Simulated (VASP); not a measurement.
Calculation: PBE GGA + U (Dudarev), VASP's PBE PAW potentials (set 64) (plane waves; VASP).

VASP ran on this input.

**POSCAR**
```
TiN
3.0580950
  0.0000000000   0.7071068754   0.7071068754
  0.7071068754   0.0000000000   0.7071068754
  0.7071068754   0.7071068754   0.0000000000
Ti N
1 1
Direct
  0.0000000000   0.0000000000   0.0000000000
  0.5000000000   0.5000000000   0.5000000000
```

File KPOINTS:
```
Automatic mesh
0
Gamma
13 13 13
0 0 0
```

INCAR:
```
! general
SYSTEM     =  TiN
PREC       =  Accurate
ENCUT      =  520
LREAL      =  .FALSE.
LASPH      =  .TRUE.

! electronic loop
EDIFF      =  1E-6
NELM       =  100
ALGO       =  Normal
LMAXMIX    =  4

! smearing
ISMEAR     =  1
SIGMA      =  0.1

! functional
GGA        =  PE

! DFT+U
LDAU       =  .TRUE.
LDAUTYPE   =  2
LDAUL      =  2 -1
LDAUU      =  3.0 0
LDAUJ      =  0 0
LDAUPRINT  =  1

! ions
ISIF       =  2

! output
LWAVE      =  .FALSE.
LCHARG     =  .FALSE.
LORBIT     =  10
```

POTCAR, in this order: Ti_sv N (PBE.64 set). Program: vasp_std.

The run wrote:

OSZICAR:
```
       N       E                     dE             d eps       ncg     rms          rms(c)
DAV:   1     0.146665929668E+03    0.14667E+03   -0.89365E+03  2016   0.166E+03
DAV:   2    -0.950823802337E+01   -0.15617E+03   -0.15011E+03  2096   0.419E+02
DAV:   3    -0.225520316738E+02   -0.13044E+02   -0.12797E+02  2444   0.119E+02
DAV:   4    -0.231441941688E+02   -0.59216E+00   -0.59071E+00  2812   0.247E+01
DAV:   5    -0.231676944076E+02   -0.23500E-01   -0.23496E-01  2636   0.392E+00    0.172E+01
DAV:   6    -0.175401341180E+02    0.56276E+01   -0.34326E+01  2540   0.719E+01    0.612E+00
DAV:   7    -0.173393263743E+02    0.20081E+00   -0.30381E+00  2420   0.214E+01    0.398E+00
DAV:   8    -0.174288844879E+02   -0.89558E-01   -0.13595E+00  2192   0.161E+01    0.397E+00
DAV:   9    -0.173074491272E+02    0.12144E+00   -0.30914E-01  2176   0.851E+00    0.119E+00
DAV:  10    -0.173006577220E+02    0.67914E-02   -0.92706E-02  2236   0.428E+00    0.443E-01
DAV:  11    -0.172991572701E+02    0.15005E-02   -0.86999E-03  2444   0.110E+00    0.135E-01
DAV:  12    -0.172990694994E+02    0.87771E-04   -0.14851E-03  2684   0.587E-01    0.536E-02
DAV:  13    -0.172990537231E+02    0.15776E-04   -0.43128E-04  2660   0.295E-01    0.347E-02
DAV:  14    -0.172990414840E+02    0.12239E-04   -0.36336E-05  2544   0.892E-02    0.934E-03
DAV:  15    -0.172990403544E+02    0.11296E-05   -0.90940E-06  2972   0.392E-02    0.189E-03
DAV:  16    -0.172990404620E+02   -0.10758E-06   -0.22058E-07  1132   0.603E-03
   1 F= -.17299040E+02 E0= -.17298955E+02  d E =-.255985E-03
```

OUTCAR:
```
------------------------ aborting loop because EDIFF is reached ----------------------------------------
  FORCE on cell =-STRESS in cart. coord.  units (eV):
  Direction    XX          YY          ZZ          XY          YZ          ZX
  --------------------------------------------------------------------------------------
  Total       -0.6796869     -0.6796869     -0.6796869     -0.0000000      0.0000000      0.0000000
  in kB      -53.8494649    -53.8494649    -53.8494649     -0.0000000      0.0000000      0.0000000
  external PRESSURE =     -53.8494649 kB  Pullay stress =       0.0000000 kB
  volume of cell :       20.22
      direct lattice vectors                 reciprocal lattice vectors
     0.000000000  2.162400000  2.162400000    -0.231224565  0.231224565  0.231224565
     2.162400000  0.000000000  2.162400000     0.231224565 -0.231224565  0.231224565
     2.162400000  2.162400000  0.000000000     0.231224565  0.231224565 -0.231224565
 POSITION                                       TOTAL-FORCE (eV/Angst)
 -----------------------------------------------------------------------------------
      0.00000      0.00000      0.00000         0.000000      0.000000      0.000000
      2.16240      2.16240      2.16240        -0.000000     -0.000000     -0.000000
 -----------------------------------------------------------------------------------
    total drift:                                0.000000     -0.000000     -0.000000
  FREE ENERGIE OF THE ION-ELECTRON SYSTEM (eV)
  ---------------------------------------------------
  free  energy   TOTEN  =       -17.2990404620 eV

  energy  without entropy=      -17.2987844773  energy(sigma->0) =      -17.29895513

 total charge

# of ion       s       p       d       tot
------------------------------------------
    1        2.179   6.210   1.811  10.199
    2        1.240   2.496   0.000   3.736
--------------------------------------------------
tot          3.419   8.706   1.811  13.935
```
(Selected blocks of OUTCAR.)

The compound is TiN in the rock salt structure. The cell was not relaxed at this level. The run is one of a series of settings (LDAU = .TRUE., LDAUJ = 0 0, LDAUL = 2 -1, LDAUTYPE = 2, LDAUU = 3.0 0 against the base run), some of them coarse on purpose. The electron count is odd and the run is not spin-polarised, which forces a metal.
